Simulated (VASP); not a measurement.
Set up this calculation in VASP 6.6.1, as the native input.

```
Task                   : single point
Functional             : PBE
Potentials or basis    : VASP PAW PBE potentials, release 64 (Cu, As)
Cutoff                 : 520 eV
k mesh                 : 8 × 8 × 8
Occupations            : fermi-dirac, width 0.05 eV
Spin                   : no spin polarisation
Further INCAR settings : ALGO = Normal; EDIFF = 1e-07; NBANDS = 15
```

The structure of CuAs lies in POSCAR:

```
CuAs
1.0
    0.0000000000      2.7242800000      2.7242800000
    2.7242800000      0.0000000000      2.7242800000
    2.7242800000      2.7242800000      0.0000000000
Cu As
1 1
Direct
    0.2500000000      0.2500000000      0.2500000000
    0.5000000000      0.5000000000      0.5000000000
```

The cell was built by a generator and needn't be a form met in nature.

The input as run:

INCAR

```
PREC = Accurate ; ENCUT = 520
EDIFF = 1E-7 ; ISMEAR = -1
SIGMA = 0.05 ; LREAL = False
LASPH = True ; NELM = 100
ALGO = Normal ; ISIF = 2
LWAVE = False ; LCHARG = True
GGA = PE ; LELF = True
LVHAR = True ; NBANDS = 15
```

KPOINTS

```
regular mesh
0
Gamma
  8 8 8
```

Potentials or basis: VASP PAW PBE potentials, release 64 (Cu, As).

Launch:

```sh
$ cat potpaw_PBE.64/Cu/POTCAR potpaw_PBE.64/As/POTCAR > POTCAR
$ mpirun -np 1 vasp_std > vasp.out
```

It gave:

```json
{"Pressure": "0.3 GPa", "Band gap on the k mesh": "none (metal or under the smearing width)"}
```

It took 16 s on 1 thread of Intel(R) Xeon(R) Platinum 8488C (Sapphire Rapids), with other jobs on the host, peak memory 0.17 GiB.
